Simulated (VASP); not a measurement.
Output of a VASP run:

File OUTCAR:
```
 ion  position               nearest neighbor table
   1  0.500  0.500  0.000-   8 2.42   6 2.42   5 2.42   7 2.42
   2  0.250  0.750  0.500-   5 2.42   7 2.42   8 2.42   6 2.42
   3  0.000  0.000  0.000-   6 2.60   8 2.60   5 2.60   7 2.60
   4  0.750  0.250  0.500-   5 2.60   7 2.60   8 2.60   6 2.60
   5  0.875  0.850  0.475-   2 2.42   1 2.42   3 2.60   4 2.60
   6  0.150  0.625  0.025-   1 2.42   2 2.42   3 2.60   4 2.60
   7  0.375  0.400  0.525-   2 2.42   1 2.42   4 2.60   3 2.60
   8  0.600  0.125  0.975-   1 2.42   2 2.42   4 2.60   3 2.60
  LATTYP: Found a body centered tetragonal cell.
 ALAT       =     5.9471108878
 C/A-ratio  =     1.8415394634
 Subroutine PRICEL returns:
 Original cell was already a primitive cell.
 Subroutine GETGRP returns: Found  8 space group operations
The static configuration has the point symmetry S_4 .
 The point group associated with its full space group is D_2d.
The dynamic configuration has the point symmetry S_4 .
 Subroutine INISYM returns: Found  8 space group operations
 Subroutine IBZKPT returns following result:
 Found     18 irreducible k-points:

 Following reciprocal coordinates:
            Coordinates               Weight
  0.000000  0.000000  0.000000      1.000000
  0.200000 -0.000000  0.000000      8.000000
  0.400000  0.000000  0.000000      8.000000
  0.200000  0.200000  0.000000      8.000000
  0.400000  0.200000  0.000000     16.000000
 -0.400000  0.200000  0.000000     16.000000
 -0.200000  0.200000  0.000000      4.000000
  0.400000  0.400000  0.000000      8.000000
 -0.400000  0.400000  0.000000      4.000000
  0.200000  0.200000  0.200000      8.000000
 -0.200000  0.200000  0.200000      4.000000
 -0.400000  0.400000  0.200000      8.000000
 -0.200000  0.400000  0.200000      8.000000
 -0.400000 -0.400000  0.200000      8.000000
 -0.200000 -0.400000  0.200000      8.000000
 -0.200000 -0.200000  0.200000      2.000000
 -0.400000  0.400000  0.400000      4.000000
 -0.400000 -0.400000  0.400000      2.000000
   k-points           NKPTS =     18   k-points in BZ     NKDIM =     18   number of bands    NBANDS=     43
   number of dos      NEDOS =    301   number of ions     NIONS =      8
   total plane-waves  NPLWV = 110592
   dimension x,y,z NGX =    48 NGY =   48 NGZ =   48
   dimension x,y,z NGXF=    96 NGYF=   96 NGZF=   96
   ions per type =               2   2   4
   PREC   = accura    normal or accurate (medium, high low for compatibility)
   ISTART =      0    job   : 0-new  1-cont  2-samecut
   ICHARG =      2    charge: 1-file 2-atom 10-const
   ISPIN  =      1    spin polarized calculation?
   LNONCOLLINEAR =      F non collinear calculations
   LSORBIT =      F    spin-orbit coupling
   INIWAV =      1    electr: 0-lowe 1-rand  2-diag
   ENCUT  =  400.0 eV  29.40 Ry    5.42 a.u.  11.26 11.26 11.26*2*pi/ulx,y,z
   NELM   =    100;   NELMIN=  2; NELMDL= -5     # of ELM steps
   EDIFF  = 0.1E-05   stopping-criterion for ELM
   LREAL  =      F    real-space projection
   NLSPLINE    = F    spline interpolate recip. space projectors
   LMAXMIX     =    4 max onsite mixed and CHGCAR
   VOSKOWN=      0    Vosko Wilk Nusair interpolation
   EDIFFG = -.2E-01   stopping-criterion for IOM
   NSW    =     60    number of steps for IOM
   NBLOCK =      1;   KBLOCK =     60    inner block; outer block
   IBRION =      2    ionic relax: 0-MD 1-quasi-New 2-CG
   NFREE  =      1    steps in history (QN), initial steepest desc. (CG)
   ISIF   =      3    stress and relaxation
   ISYM   =      2    0-nonsym 1-usesym 2-fastsym
   TEIN   =    0.0    initial temperature
   TEBEG  =    0.0;   TEEND  =   0.0 temperature during run
   SMASS  =  -3.00    Nose mass-parameter (am)
   PSTRESS=    0.0 pullay stress
   NELECT =      72.0000    total number of electrons
   EFERMI =   0.00;   METHOD = LEGACY
   ISMEAR =     0;   SIGMA  =   0.05  broadening in eV -4-tet -1-fermi 0-gaus
   IALGO  =     38    algorithm
   LDIAG  =      T    sub-space diagonalisation (order eigenvalues)
   IMIX   =      4    mixing-type and parameters
     AMIX     =   0.40;   BMIX     =  1.00
...
```

OSZICAR:
```
...
DAV:   8    -0.320161137219E+02    0.11924E-01   -0.83208E-02  1893   0.236E+00    0.106E+00
DAV:   9    -0.320147318504E+02    0.13819E-02   -0.11543E-02  2056   0.684E-01    0.162E-01
DAV:  10    -0.320148820637E+02   -0.15021E-03   -0.63232E-04  1989   0.159E-01    0.939E-02
DAV:  11    -0.320150464704E+02   -0.16441E-03   -0.24951E-04  1746   0.107E-01    0.204E-02
DAV:  12    -0.320150443601E+02    0.21103E-05   -0.29856E-05  1885   0.545E-02    0.985E-03
DAV:  13    -0.320150450088E+02   -0.64877E-06   -0.91277E-06  1645   0.139E-02
   1 F= -.32015045E+02 E0= -.32015044E+02  d E =-.320150E+02
       N       E                     dE             d eps       ncg     rms          rms(c)
DAV:   1    -0.320177123090E+02   -0.26679E-02   -0.77218E-02  1749   0.171E+00    0.297E-01
DAV:   2    -0.320164161752E+02    0.12961E-02   -0.43996E-03  1916   0.731E-01    0.157E-01
DAV:   3    -0.320159420812E+02    0.47409E-03   -0.46886E-04  1721   0.162E-01    0.667E-02
DAV:   4    -0.320158604040E+02    0.81677E-04   -0.15731E-04  1980   0.105E-01    0.180E-02
DAV:   5    -0.320158626649E+02   -0.22609E-05   -0.45998E-05  1648   0.609E-02    0.989E-03
DAV:   6    -0.320158624260E+02    0.23893E-06   -0.30841E-06  1505   0.105E-02
   2 F= -.32015862E+02 E0= -.32015862E+02  d E =-.817417E-03
       N       E                     dE             d eps       ncg     rms          rms(c)
DAV:   1    -0.320336536675E+02   -0.17791E-01   -0.68972E-01  1755   0.513E+00    0.888E-01
DAV:   2    -0.320221071073E+02    0.11547E-01   -0.38936E-02  1902   0.218E+00    0.469E-01
DAV:   3    -0.320179004496E+02    0.42067E-02   -0.43570E-03  1744   0.482E-01    0.199E-01
DAV:   4    -0.320171909518E+02    0.70950E-03   -0.13721E-03  2023   0.308E-01    0.540E-02
DAV:   5    -0.320172043013E+02   -0.13350E-04   -0.36999E-04  1642   0.169E-01    0.296E-02
DAV:   6    -0.320172032156E+02    0.10857E-05   -0.30603E-05  2141   0.301E-02    0.104E-02
DAV:   7    -0.320172029483E+02    0.26731E-06   -0.22004E-06  1127   0.129E-02
   3 F= -.32017203E+02 E0= -.32017202E+02  d E =-.215794E-02
       N       E                     dE             d eps       ncg     rms          rms(c)
DAV:   1    -0.320186479814E+02   -0.14448E-02   -0.57769E-02  1752   0.148E+00    0.256E-01
DAV:   2    -0.320176912769E+02    0.95670E-03   -0.31792E-03  1918   0.621E-01    0.136E-01
DAV:   3    -0.320173373163E+02    0.35396E-03   -0.34582E-04  1747   0.141E-01    0.573E-02
DAV:   4    -0.320172771867E+02    0.60130E-04   -0.11734E-04  2065   0.896E-02    0.154E-02
DAV:   5    -0.320172787522E+02   -0.15655E-05   -0.32177E-05  1639   0.505E-02    0.850E-03
DAV:   6    -0.320172785302E+02    0.22194E-06   -0.20798E-06  1251   0.863E-03
   4 F= -.32017279E+02 E0= -.32017278E+02  d E =-.223352E-02
       N       E                     dE             d eps       ncg     rms          rms(c)
DAV:   1    -0.320208703978E+02   -0.35916E-02   -0.90652E-02  1810   0.240E+00    0.386E-01
DAV:   2    -0.320183911000E+02    0.24793E-02   -0.10310E-02  1802   0.118E+00    0.182E-01
DAV:   3    -0.320178866373E+02    0.50446E-03   -0.86305E-04  1961   0.231E-01    0.100E-01
DAV:   4    -0.320177424984E+02    0.14414E-03   -0.36976E-04  2041   0.179E-01    0.314E-02
DAV:   5    -0.320177362735E+02    0.62248E-05   -0.11432E-04  1617   0.952E-02    0.120E-02
DAV:   6    -0.320177357011E+02    0.57242E-06   -0.91354E-06  1903   0.154E-02
   5 F= -.32017736E+02 E0= -.32017735E+02  d E =-.457171E-03
```

### OUTCAR
```
------------------------ aborting loop because EDIFF is reached ----------------------------------------
  FORCE on cell =-STRESS in cart. coord.  units (eV):
  Direction    XX          YY          ZZ          XY          YZ          ZX
  --------------------------------------------------------------------------------------
  Total       -0.1119182     -0.1119182     -0.0755737      0.0000000      0.0000000     -0.0000000
  in kB       -0.9235613     -0.9235613     -0.6236429      0.0000000      0.0000000     -0.0000000
  external PRESSURE =      -0.8235885 kB  Pullay stress =       0.0000000 kB
  volume of cell :      194.15
      direct lattice vectors                 reciprocal lattice vectors
    -2.960014761  2.960014761  5.539846545     0.000000000  0.168918077  0.090255208
     2.960014761 -2.960014761  5.539846545     0.168918077  0.000000000  0.090255208
     2.960014761  2.960014761 -5.539846545     0.168918077  0.168918077  0.000000000
 POSITION                                       TOTAL-FORCE (eV/Angst)
 -----------------------------------------------------------------------------------
      0.00000      0.00000      5.53985        -0.000000     -0.000000     -0.000000
      2.96001     -0.00000      2.76992        -0.000000     -0.000000     -0.000000
      0.00000      0.00000     -0.00000        -0.000000     -0.000000      0.000000
     -0.00000      2.96001      2.76992        -0.000000     -0.000000      0.000000
      1.33078      1.48001      6.92481         0.006434     -0.000000      0.000000
      1.48001     -1.33078      4.15488        -0.000000     -0.006434     -0.000000
      1.62923      1.48001      1.38496        -0.006434     -0.000000     -0.000000
      1.48001      4.29080     -1.38496        -0.000000      0.006434      0.000000
 -----------------------------------------------------------------------------------
    total drift:                                0.000005      0.000005      0.000005
  FREE ENERGIE OF THE ION-ELECTRON SYSTEM (eV)
  ---------------------------------------------------
  free  energy   TOTEN  =       -32.0177357011 eV

  energy  without entropy=      -32.0177341692  energy(sigma->0) =      -32.01773494

 reached required accuracy - stopping structural energy minimisation
```
(Selected blocks of OUTCAR.)

POSCAR:
```
AgGaSe2
1
   -2.9735554439     2.9735554439     5.4759196965
    2.9735554439    -2.9735554439     5.4759196965
    2.9735554439     2.9735554439    -5.4759196965
Ga Ag Se
2 2 4
Direct
  0.5000000000   0.5000000000   0.0000000000
  0.2500000000   0.7500000000   0.5000000000
  1.0000000000   0.0000000000   0.0000000000
  0.7500000000   0.2500000000   0.5000000000
  0.8750000000   0.8495930774   0.4745930774
  0.1504069226   0.6250000000   0.0254069226
  0.3750000000   0.4004069226   0.5254069226
  0.5995930774   0.1250000000   0.9745930774
```

Question: Reconstruct the remaining input files.

Answer: This is not unique; one that fits is the input of the run itself, PBEsol GGA, plane waves, VASP's PBE PAW potentials (set 64).

### KPOINTS
```
Automatic
0
gamma
5 5 5
0 0 0
```

### INCAR
```
SYSTEM = AgGaSe2
PREC = Accurate
ENCUT = 400
EDIFF = 1E-6
NELM = 100
ALGO = Normal
LREAL = .FALSE.
LASPH = .TRUE.
ISMEAR = 0
SIGMA = 0.05
GGA = PS
LMAXMIX = 4
LWAVE = .FALSE.
LCHARG = .FALSE.
IBRION = 2
ISIF = 3
NSW = 60
EDIFFG = -0.02
```

POTCAR, in this order: Ga_d Ag Se (PBE.64 set). Program: vasp_std.

The compound is AgGaSe2 in the chalcopyrite structure. This run relaxes it. Symmetry was kept, so distortions that lower it aren't found. The start is the result of an earlier pass.
